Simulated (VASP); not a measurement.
Computed with PBEsol GGA, VASP's PBE PAW potentials (set 64) (plane waves; VASP).

Input for VASP

POSCAR:
```
SiO2
1.0
  4.1954520639   0.0000000000   0.0000000000
  0.0000000000   4.1954520639   0.0000000000
  0.0000000000   0.0000000000   2.6830915744
Si O
2 4
Cart
  2.0977260320   2.0977260320   1.3415457872
  0.0000000000   0.0000000000   0.0000000000
  2.9119785651   2.9119785651   0.0000000000
  1.2834734988   1.2834734988   0.0000000000
  3.3811995308   0.8142525331   1.3415457872
  0.8142525331   3.3811995308   1.3415457872
```

**INCAR**
```
LCHARG = F
GGA = PS   # PBEsol
SYSTEM = SiO2
ISMEAR = 0
LASPH = T
NBANDS = 60
PREC = Accurate
NELM = 100
EDIFF = 1E-7
SIGMA = 0.01
NEDOS = 1001
CSHIFT = 0.1
ALGO = Normal   # blocked Davidson
ENCUT = 520   # plane-wave cut-off (eV)
LREAL = F   # projection in real space or not
LOPTICS = T
LWAVE = F
```

**KPOINTS**
```
K-points
0
Gamma
  7 7 10
```

POTCAR, in this order: Si O (PBE.64 set). Program: vasp_std.

Output of the run:

File OUTCAR:
```
 ion  position               nearest neighbor table
   1  0.500  0.500  0.500-   3 1.77   4 1.77   3 1.77   4 1.77   5 1.82   6 1.82
   2  0.000  0.000  0.000-   5 1.77   6 1.77   5 1.77   6 1.77   3 1.82   4 1.82
   3  0.694  0.694  0.000-   1 1.77   1 1.77   2 1.82
   4  0.306  0.306  0.000-   1 1.77   1 1.77   2 1.82
   5  0.806  0.194  0.500-   2 1.77   2 1.77   1 1.82
   6  0.194  0.806  0.500-   2 1.77   2 1.77   1 1.82
  LATTYP: Found a simple tetragonal cell.
 ALAT       =     4.1954520639
 C/A-ratio  =     0.6395238305
 Subroutine PRICEL returns:
 Original cell was already a primitive cell.
 Subroutine GETGRP returns: Found 16 space group operations
The static configuration has the point symmetry D_2h.
 The point group associated with its full space group is D_4h.
The dynamic configuration has the point symmetry D_2h.
 Subroutine INISYM returns: Found 16 space group operations
 Subroutine IBZKPT returns following result:
 Found     60 irreducible k-points:

 Following reciprocal coordinates:
            Coordinates               Weight
  0.000000  0.000000  0.000000      1.000000
  0.142857  0.000000  0.000000      4.000000
  0.285714  0.000000  0.000000      4.000000
...
```

OSZICAR:
```
       N       E                     dE             d eps       ncg     rms          rms(c)
DAV:   1     0.148075496421E+03    0.14808E+03   -0.13923E+04  7248   0.512E+02
DAV:   2    -0.470788800990E+02   -0.19515E+03   -0.18512E+03  8628   0.175E+02
DAV:   3    -0.531541739549E+02   -0.60753E+01   -0.60072E+01  8544   0.257E+01
DAV:   4    -0.531740116876E+02   -0.19838E-01   -0.19835E-01  8368   0.158E+00
DAV:   5    -0.531740710806E+02   -0.59393E-04   -0.59392E-04  8308   0.847E-02    0.168E+01
DAV:   6    -0.490110992047E+02    0.41630E+01   -0.21850E+00  7964   0.943E+00    0.754E+00
DAV:   7    -0.489966084629E+02    0.14491E-01   -0.43245E-01  8532   0.232E+00    0.313E+00
DAV:   8    -0.489857172901E+02    0.10891E-01   -0.17615E-02  7976   0.627E-01    0.806E-01
DAV:   9    -0.489858311344E+02   -0.11384E-03   -0.20531E-03  8240   0.215E-01    0.238E-01
DAV:  10    -0.489859810964E+02   -0.14996E-03   -0.22543E-04  8276   0.560E-02    0.435E-02
DAV:  11    -0.489859836258E+02   -0.25295E-05   -0.55056E-06  8724   0.103E-02    0.925E-03
DAV:  12    -0.489859836797E+02   -0.53886E-07   -0.63180E-07  8032   0.382E-03
   1 F= -.48985984E+02 E0= -.48985984E+02  d E =-.250929E-23
 imaginary and real dielectric function
```

**OUTCAR**
```
------------------------ aborting loop because EDIFF is reached ----------------------------------------
  FORCE on cell =-STRESS in cart. coord.  units (eV):
  Direction    XX          YY          ZZ          XY          YZ          ZX
  --------------------------------------------------------------------------------------
  Total       -0.0579113     -0.0579113     -0.0153486      0.0000000      0.0000000      0.0000000
  in kB       -1.9646306     -1.9646306     -0.5206992      0.0000000      0.0000000      0.0000000
  external PRESSURE =      -1.4833201 kB  Pullay stress =       0.0000000 kB
  volume of cell :       47.23
      direct lattice vectors                 reciprocal lattice vectors
     4.195452064  0.000000000  0.000000000     0.238353337  0.000000000  0.000000000
     0.000000000  4.195452064  0.000000000     0.000000000  0.238353337  0.000000000
     0.000000000  0.000000000  2.683091574     0.000000000  0.000000000  0.372704387
 POSITION                                       TOTAL-FORCE (eV/Angst)
 -----------------------------------------------------------------------------------
      2.09773      2.09773      1.34155         0.000000      0.000000      0.000000
      0.00000      0.00000      0.00000         0.000000      0.000000      0.000000
      2.91198      2.91198      0.00000         0.001968      0.001968      0.000000
      1.28347      1.28347      0.00000        -0.001968     -0.001968     -0.000000
      3.38120      0.81425      1.34155        -0.001968      0.001968      0.000000
      0.81425      3.38120      1.34155         0.001968     -0.001968      0.000000
 -----------------------------------------------------------------------------------
    total drift:                                0.000000      0.000000     -0.000000
  FREE ENERGIE OF THE ION-ELECTRON SYSTEM (eV)
  ---------------------------------------------------
  free  energy   TOTEN  =       -48.9859836797 eV

  energy  without entropy=      -48.9859836797  energy(sigma->0) =      -48.98598368

 plasma frequency squared (from intraband transitions) (eV^2)
  --------------------------------------------------------------------------------------
       0.000       0.000       0.000
       0.000       0.000       0.000
       0.000       0.000       0.000

 plasma frequency squared (from interband transitions, int dw w eps(2)(w)) (eV^2)
  --------------------------------------------------------------------------------------
     686.283       0.000       0.000       0.000       0.000       0.000
       0.000      -0.000     686.283       0.000       0.000       0.000
       0.000       0.000       0.000       0.000     692.809       0.000
```
(Selected blocks of OUTCAR.)

The structure comes from a computed database's SiO2 entry (P4_2/mnm); how it stands against other phases isn't given here. It was relaxed first.
